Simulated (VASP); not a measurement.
# Ionisation energy of a molecule: cation without spin

Taking one electron from a closed shell leaves an unpaired one.

Each of these inputs has this fault, where another one for the same material works. The last column compares the two results.

| Material | Functional | What happens |
|---|---|---|
| CsI, molecule in box | RPBE | vertical ionisation energy 7.736 in place of 7.466 eV |
| BBrCl₂, molecule in box | r2SCAN | vertical ionisation energy 10.874 in place of 10.612 eV |
| H₂Te, molecule in box | PBE | vertical ionisation energy 9.353 in place of 8.967 eV |
| TlCl, molecule in box | PBE | vertical ionisation energy 9.995 in place of 9.697 eV |
| WO₃, molecule in box | HSE06 | vertical ionisation energy 11.950 in place of 11.074 eV |
| BCNHCl, molecule in box | PBE0 | vertical ionisation energy 12.844 in place of 12.083 eV |

The input for CsI that works:

INCAR.step1:
```
PREC = Accurate
ENCUT = 290
EDIFF = 1E-6
ISMEAR = 0
SIGMA = 0.01
LREAL = False
LASPH = True
ALGO = All
NELM = 120
LWAVE = False
LCHARG = False
GGA = RP
ISYM = 0
ISEARCH = 1
IDIPOL = 4
DIPOL = 0.5 0.5 0.5
LDIPOL = True
```

INCAR.step2, as INCAR.step1 but for:
```
- NELM = 120
+ NELM = 200
+ ISPIN = 2
+ MAGMOM = 0.50 0.50
+ NUPDOWN = 1
+ NELECT = 15.0
```

KPOINTS:
```
Automatic mesh
0
Gamma
  1 1 1
  0 0 0
```

POSCAR:
```
CsI
1.0
   13.3600000000      0.0000000000      0.0000000000
    0.0000000000     13.3600000000      0.0000000000
    0.0000000000      0.0000000000     13.3600000000
I Cs
1 1
Direct
    0.4999999804      0.4999999989      0.3742117364
    0.5000000196      0.5000000011      0.6257882636
```

Commands (each step's output is kept before the next begins):
```
cat potpaw_PBE.64/I/POTCAR potpaw_PBE.64/Cs_sv/POTCAR > POTCAR
cp INCAR.step1 INCAR
mpirun -np 4 vasp_gam > vasp.out
rm WAVECAR CHG
cp INCAR.step2 INCAR
mpirun -np 4 vasp_gam > vasp.out
```

Changes against the working input:
```
(step 2)
- ISPIN = 2
- MAGMOM = 0.50 0.50
- NUPDOWN = 1
```

The working inputs serve as the yardstick here. Their own meshes and cutoffs needn't be converged.

Timing: 18 timed runs behind this (inputs of 2 to 5 atoms) took 30 s to 1.9 h of wall time each (median 5.2 min), on 4 MPI ranks of various AMD EPYC and Intel Xeon processors. For example: PBE relaxation (2 runs, 2 to 3 atoms), 14 to 19 min each; RPBE relaxation (2 atoms), 59 min; r2SCAN relaxation (4 atoms), 75 min; PBE0 relaxation (5 atoms), 89 min; HSE06 relaxation (4 atoms), 1.9 h. Each time covers all that its run computed. The hosts were shared, so the times are rough.
